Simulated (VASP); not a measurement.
# A VASP study of PmCl (LDA): structure first, properties next, part 2 of 5

What structure does PmCl take at this level, and what are its properties? The cell is invented: it takes the structure of a Materials Project entry for PmI (space group 187 there), with some of its atoms replaced by other elements, volume scaled by an estimate. It may not be a known or stable phase. Left out of this account: 1 further run (relaxation: a spoilt try).

VASP 6.6.1, plane waves and PAW; the level of theory is named at each step.

Still holding for the runs below: Oxides and halides of Pm are often magnetic insulators, and a metal at this level, without U or exact exchange, may be an artefact.

Still holding for the runs below: The cell holds one magnetic atom, so no antiferromagnetic order fits into it. The k-mesh is coarse for a metal. Without U or exact exchange the f electrons of Pm come out too delocalised, which can shrink the cell and pin f bands at the Fermi level.

So far: Set-up; First try; Full relaxation (LDA).

## Step 3: Full relaxation (LDA) (continued)

Level of this step: LDA, spin-polarised from a ferromagnetic start (one magnetic atom a cell); plane waves and PAW (Pm, Cl); invented cell (VASP).

Step by step:

| step | energy less that of the first step (eV) | largest force (eV/Å) | pressure (GPa) | volume (Å³) |
| --- | --- | --- | --- | --- |
| 1 | 0.0000 | 0.0000 | -1.45 | 44.80 |
| 2 | -0.0065 | 0.0000 | 0.26 | 43.51 |
| 3 | -0.0065 | 0.0000 | 0.10 | 43.61 |
| 4 | -0.0065 | 0.0000 | 0.34 | 43.63 |
| 5 | -0.0047 | 0.0000 | -1.02 | 44.21 |
| 6 | -0.0064 | 0.0000 | -0.16 | 43.74 |
| 7 | -0.0065 | 0.0000 | -0.19 | 43.69 |
| 8 | -0.0065 | 0.0000 | -0.38 | 43.66 |
| 9 | -0.0067 | 0.0000 | 0.03 | 43.58 |
| 10 | -0.0068 | 0.0000 | 0.08 | 43.52 |
| 11 | -0.0068 | 0.0000 | 0.39 | 43.41 |
| 12 | -0.0070 | 0.0000 | 0.18 | 43.47 |
| 13 | -0.0071 | 0.0000 | 0.04 | 43.55 |
| 14 | -0.0072 | 0.0000 | -0.25 | 43.70 |
| 15 | -0.0072 | 0.0000 | 0.10 | 43.60 |
| 16 | -0.0072 | 0.0000 | 0.00 | 43.65 |

| conventional cell, symmetrised | before | after | change |
| --- | --- | --- | --- |
| a (Å) | 3.545 | 3.536 | -0.3 % |
| b (Å) | 3.545 | 3.536 | -0.3 % |
| c (Å) | 4.116 | 4.031 | -2.1 % |
| volume (Å³/atom) | 22.40 | 21.82 | -2.6 % |

Final coordinates:

```xyz
2
Lattice="3.5359 0.0000 0.0000 -1.7680 3.0622 0.0000 0.0000 0.0000 4.0313" Properties=species:S:1:pos:R:3 pbc="T T T"
Pm    0.0000    0.0000    0.0000
Cl    0.0000    2.0415    2.0157
```

Numbers from this step:

- electrons: 22
- bands: 17
- irreducible k-points: 32
- symmetry operations: 12
- free energy (TOTEN): -13.68 eV
- energy at zero smearing: -13.62 eV
- Fermi energy: 8.375 eV
- pressure: 5.42e-4 GPa
- moment of the cell, from the last line of the log: 5.226 μB
- metallic: yes
- SCF cycles over all ionic steps: 179

Spin moment in the PAW sphere by atom:

| atom | spin moment in the PAW sphere (μB) |
| --- | --- |
| Pm1 | 4.65 |
| Cl2 | -0.02 |

It ends with forces that vanish by symmetry and a pressure of 0.00 GPa.

## Step 4: Second relaxation

A relaxation keeps the plane waves of the cell it began with, so it is repeated from the new cell, on a basis made for it.

Input file INCAR:

```
SYSTEM = PmCl
PREC = Accurate
ENCUT = 450
EDIFF = 1E-06
NELM = 100
ISMEAR = -1
SIGMA = 0.05
LREAL = .FALSE.
ALGO = Normal
GGA = CA
ISPIN = 2
MAGMOM = 4 0
LMAXMIX = 6
LORBIT = 11
LWAVE = .FALSE.
LCHARG = .FALSE.
IBRION = 2
NSW = 60
ISIF = 3
EDIFFG = -0.01
```

Input file POSCAR:

```
PmCl
1.0
    3.5359126045      0.0000000000      0.0000000000
   -1.7679563022      3.0621905468      0.0000000000
    0.0000000000      0.0000000000      4.0313023626
Pm Cl
1 1
Direct
    0.0000000000      0.0000000000      0.0000000000
    0.3333333300      0.6666666700      0.5000000000
```

Input file KPOINTS:

```
Automatic mesh
0
Gamma
7 7 6
0 0 0
```

Potentials, in the order of the species: Pm and Cl (PBE family, release 64).

Run with:

```sh
$ mpirun -np 1 vasp_std
```

Output:

```text
[... set-up lines as in an earlier step ...]
 entering main loop
       N       E                     dE             d eps       ncg     rms          rms(c)
DAV:   1     0.177214978186E+03    0.17721E+03   -0.90169E+03  2184   0.181E+03
DAV:   2     0.104342156547E+02   -0.16678E+03   -0.15710E+03  2694   0.277E+02
DAV:   3    -0.114824500680E+02   -0.21917E+02   -0.21427E+02  3027   0.130E+02
DAV:   4    -0.125758357631E+02   -0.10934E+01   -0.10358E+01  3420   0.258E+01
DAV:   5    -0.126383715513E+02   -0.62536E-01   -0.61224E-01  3311   0.501E+00    0.289E+01
DAV:   6    -0.160411383075E+02   -0.34028E+01   -0.17542E+01  3269   0.372E+01    0.181E+01
DAV:   7    -0.145483389171E+02    0.14928E+01   -0.22869E+01  3251   0.414E+01    0.249E+01
DAV:   8    -0.138429158838E+02    0.70542E+00   -0.14020E+00  3667   0.125E+01    0.104E+01
DAV:   9    -0.136903561450E+02    0.15256E+00   -0.11117E+00  3231   0.935E+00    0.299E+00
DAV:  10    -0.136725262786E+02    0.17830E-01   -0.42617E-02  3771   0.203E+00    0.176E+00
DAV:  11    -0.136759102726E+02   -0.33840E-02   -0.17729E-01  3419   0.211E+00    0.127E+00
DAV:  12    -0.136727164562E+02    0.31938E-02   -0.60281E-03  3323   0.561E-01    0.864E-01
DAV:  13    -0.136737631498E+02   -0.10467E-02   -0.42861E-02  3859   0.139E+00    0.414E-01
DAV:  14    -0.136736311890E+02    0.13196E-03   -0.61819E-03  3683   0.635E-01    0.369E-01
DAV:  15    -0.136733912746E+02    0.23991E-03   -0.22060E-03  3427   0.351E-01    0.979E-02
DAV:  16    -0.136733682731E+02    0.23001E-04   -0.10547E-04  3789   0.634E-02    0.683E-02
DAV:  17    -0.136733674597E+02    0.81342E-06   -0.31097E-04  3454   0.118E-01    0.971E-02
DAV:  18    -0.136733547191E+02    0.12741E-04   -0.19049E-04  3404   0.105E-01    0.440E-02
DAV:  19    -0.136733474808E+02    0.72383E-05   -0.84770E-05  3135   0.637E-02    0.247E-02
DAV:  20    -0.136733503078E+02   -0.28270E-05   -0.20533E-05  2514   0.334E-02    0.896E-03
DAV:  21    -0.136733498707E+02    0.43715E-06   -0.12254E-06  1424   0.102E-02
   1 F= -.13673350E+02 E0= -.13618883E+02  d E =-.136733E+02  mag=     5.2263
 curvature:   0.00 expect dE= 0.000E+00 dE for cont linesearch  0.000E+00
 trial: gam= 0.00000 g(F)=  0.169E-44 g(S)=  0.441E-04 ort = 0.000E+00 (trialstep = 0.100E+01)
 search vector abs. value=  0.441E-04
 bond charge predicted
       N       E                     dE             d eps       ncg     rms          rms(c)
DAV:   1    -0.136756866919E+02   -0.23364E-02   -0.15192E-02  3442   0.191E+00    0.892E-01
DAV:   2    -0.137156566587E+02   -0.39970E-01   -0.21287E-01  3216   0.408E+00    0.423E+00
DAV:   3    -0.136731750876E+02    0.42482E-01   -0.13195E-01  3221   0.336E+00    0.174E-01
DAV:   4    -0.136733965739E+02   -0.22149E-03   -0.25861E-03  3288   0.380E-01    0.108E-01
DAV:   5    -0.136733694161E+02    0.27158E-04   -0.41871E-04  3599   0.154E-01    0.632E-02
DAV:   6    -0.136733783575E+02   -0.89414E-05   -0.25646E-05  3287   0.636E-02    0.550E-02
DAV:   7    -0.136733723578E+02    0.59997E-05   -0.61400E-05  3320   0.521E-02    0.370E-02
DAV:   8    -0.136733696268E+02    0.27310E-05   -0.42616E-06  2705   0.171E-02    0.244E-02
DAV:   9    -0.136733682215E+02    0.14054E-05   -0.11224E-05  3342   0.279E-02    0.577E-03
DAV:  10    -0.136733680291E+02    0.19236E-06   -0.75550E-07  1234   0.677E-03
   2 F= -.13673368E+02 E0= -.13618832E+02  d E =-.181584E-04  mag=     5.2286
[...]
3 F= -.13673367E+02 E0= -.13618832E+02  d E =-.167346E-04  mag=     5.2277
[...]
4 F= -.13673360E+02 E0= -.13618869E+02  d E =-.104261E-04  mag=     5.2273
[...]
5 F= -.13673364E+02 E0= -.13618866E+02  d E =-.141506E-04  mag=     5.2280
[...]
6 F= -.13673365E+02 E0= -.13618853E+02  d E =-.155491E-04  mag=     5.2284
[...]
7 F= -.13673366E+02 E0= -.13618846E+02  d E =-.159764E-04  mag=     5.2283
[...]
8 F= -.13673390E+02 E0= -.13618876E+02  d E =-.244282E-04  mag=     5.2276
 trial-energy change:   -0.000024  1 .order   -0.000016   -0.000035    0.000004
 step:   0.9155(harm=  0.8663)  dis= 0.00000  next Energy=   -13.673390 (dE=-0.245E-04)
 bond charge predicted
       N       E                     dE             d eps       ncg     rms          rms(c)
DAV:   1    -0.136733914881E+02   -0.38828E-06   -0.15043E-05  3924   0.582E-02    0.224E-02
DAV:   2    -0.136734132042E+02   -0.21716E-04   -0.12404E-04  3360   0.994E-02    0.106E-01
DAV:   3    -0.136733892870E+02    0.23917E-04   -0.82342E-05  3169   0.819E-02    0.107E-02
DAV:   4    -0.136733900157E+02   -0.72874E-06   -0.12112E-06  1845   0.989E-03
   9 F= -.13673390E+02 E0= -.13618913E+02  d E =-.241687E-04  mag=     5.2277
 curvature:  -0.30 expect dE=-0.561E-05 dE for cont linesearch -0.111E-05
 trial: gam= 0.19546 g(F)=  0.270E-45 g(S)=  0.190E-04 ort = 0.118E-04 (trialstep = 0.946E+00)
 search vector abs. value=  0.250E-04
 reached required accuracy - stopping structural energy minimisation
```

Wall time 2.2 min (1 MPI rank of Intel Xeon Platinum 8375C at 2.90GHz (Ice Lake), shared host); peak memory 0.17 GiB.

OUTCAR, selected parts (step 4):

```text
  LATTYP: Found a hexagonal cell.
 ALAT       =     3.5359126045
 C/A-ratio  =     1.1401023762

The static configuration has the point symmetry D_3h.

 Found     32 irreducible k-points:

   dimension x,y,z NGX =    24 NGY =   24 NGZ =   28
   dimension x,y,z NGXF=    48 NGYF=   48 NGZF=   56

   ENCUT  =  450.0 eV  33.07 Ry    5.75 a.u.   6.12  6.12  6.97*2*pi/ulx,y,z

   NELECT =      22.0000    total number of electrons

 E-fermi :   8.3759

 spin component 1
 k-point     1 :       0.0000    0.0000    0.0000
  band No.  band energies     occupation
    ...
     10       7.6749      1.00000
     11       8.1556      0.98794
     12       8.1556      0.98794
     13       8.2965      0.83017
     14       8.2965      0.83016
     15       8.3858      0.45060
     16       8.4052      0.35763
     17       9.2609      0.00000

 k-point     2 :       0.1429    0.0000    0.0000
  band No.  band energies     occupation
    ...
     10       7.7889      0.99999
     11       8.1464      0.98994
     12       8.1865      0.97787
     13       8.2335      0.94520
     14       8.3105      0.78725
     15       8.4050      0.35856
     16       8.4095      0.33810
     17       9.9289      0.00000

 k-point     3 :       0.2857    0.0000    0.0000
  band No.  band energies     occupation
    ...
     10       7.9294      0.99987
     11       8.1143      0.99469
     12       8.1279      0.99303
     13       8.2669      0.89837
     14       8.3753      0.50283
     15       8.4273      0.26354
     16       8.4597      0.15755
     17      10.1334      0.00000

 k-point     4 :       0.4286   -0.0000    0.0000
  band No.  band energies     occupation
    ...
      9       6.5839      1.00000
     10       8.0556      0.99835
     11       8.1082      0.99529
     12       8.1332      0.99226
     13       8.3466      0.64258
     14       8.4148      0.31452
     15       8.4247      0.27376
     16       8.5036      0.07215
     17      10.8335      0.00000

  Total        0.0185040      0.0185040     -0.0100578      0.0000000      0.0000000      0.0000000
  in kB        0.6791203      0.6791204     -0.3691326      0.0000000      0.0000000      0.0000000
  external PRESSURE =       0.3297027 kB  Pullay stress =       0.0000000 kB

  energy-cutoff  :      450.00
  volume of cell :       43.65
      direct lattice vectors                 reciprocal lattice vectors
     3.538020914  0.000000000  0.000000000     0.282643892  0.163184505 -0.000000000
    -1.769010457  3.064016397  0.000000000    -0.000000000  0.326369011 -0.000000000
     0.000000000  0.000000000  4.026961933    -0.000000000 -0.000000000  0.248326162

 POSITION                                       TOTAL-FORCE (eV/Angst)
 -----------------------------------------------------------------------------------
     -0.00000      0.00000      0.00000         0.000000      0.000000      0.000000
     -0.00000      2.04268      2.01348        -0.000000     -0.000000     -0.000000
 -----------------------------------------------------------------------------------
    total drift:                                0.000016     -0.000010     -0.000000

  FREE ENERGIE OF THE ION-ELECTRON SYSTEM (eV)
  ---------------------------------------------------
  free  energy   TOTEN  =       -13.6733900157 eV

  energy  without entropy=      -13.5644364191  energy(sigma->0) =      -13.61891322

 total charge
# of ion       s       p       d       f       tot
--------------------------------------------------
    1        1.996   5.515   0.543   4.502  12.555
    2        1.577   3.497   0.000   0.000   5.073
--------------------------------------------------
tot          3.572   9.012   0.543   4.502  17.629

 magnetization (x)
# of ion       s       p       d       f       tot
--------------------------------------------------
    1        0.002   0.023   0.171   4.457   4.653
    2       -0.001  -0.023   0.000   0.000  -0.024
--------------------------------------------------
tot          0.001   0.000   0.171   4.457   4.629

[... 3 parts as in an earlier step ...]

[... 11 further parts left out ...]
```

Relaxation path:

| step | energy less that of the first step (eV) | largest force (eV/Å) | pressure (GPa) | volume (Å³) |
| --- | --- | --- | --- | --- |
| 1 | 0.0000 | 0.0000 | 0.06 | 43.65 |
| 2 | 0.0000 | 0.0000 | -0.13 | 43.70 |
| 3 | 0.0000 | 0.0000 | -0.20 | 43.69 |
| 4 | 0.0000 | 0.0000 | 0.01 | 43.67 |
| 5 | 0.0000 | 0.0000 | 0.19 | 43.68 |
| 6 | 0.0000 | 0.0000 | 0.07 | 43.69 |
| 7 | 0.0000 | 0.0000 | -0.04 | 43.69 |
| 8 | 0.0000 | 0.0000 | 0.12 | 43.65 |
| 9 | 0.0000 | 0.0000 | 0.03 | 43.65 |

| conventional cell, symmetrised | before | after | change |
| --- | --- | --- | --- |
| a (Å) | 3.536 | 3.538 | +0.1 % |
| b (Å) | 3.536 | 3.538 | +0.1 % |
| c (Å) | 4.031 | 4.027 | -0.1 % |
| volume (Å³/atom) | 21.82 | 21.83 | +0.0 % |

The relaxed structure:

```
Pm Cl
1.0
     3.53802    0.00000    0.00000
    -1.76901    3.06402    0.00000
     0.00000    0.00000    4.02696
Pm Cl
1 1
Cartesian
  0.0000 0.0000 0.0000
  0.0000 2.0427 2.0135
```

Numbers from this step:

- free energy (TOTEN): -13.67 eV
- Fermi energy: 8.376 eV
- pressure: 0.03297 GPa
- moment of the cell, from the last line of the log: 5.228 μB
- SCF cycles over all ionic steps: 73

It ends with forces that vanish by symmetry and a pressure of 0.03 GPa. The volume moved by only 0.01 %, so the volume is settled.

(Continued in part 3 of 5.)

[Lines on the potential files, build, host, timing and source positions are cut from VASP's logs without a mark.]

[Logs are printed without paths, hosts, clocks, repeated set-up lines and the standing remarks that a program may print on its own settings, such as how far it seeks lower states.]

[Hosts, paths, dates, database ids (printed as entryN), source tags and the programs' standing remarks are cut or masked in the printed files.]

[A measured line is paired with the nearest computed mode of its activity, which favours agreement.]

[In band tables of VASP the shares of atoms and orbitals are scaled to a sum of 1 inside the atoms' spheres.]
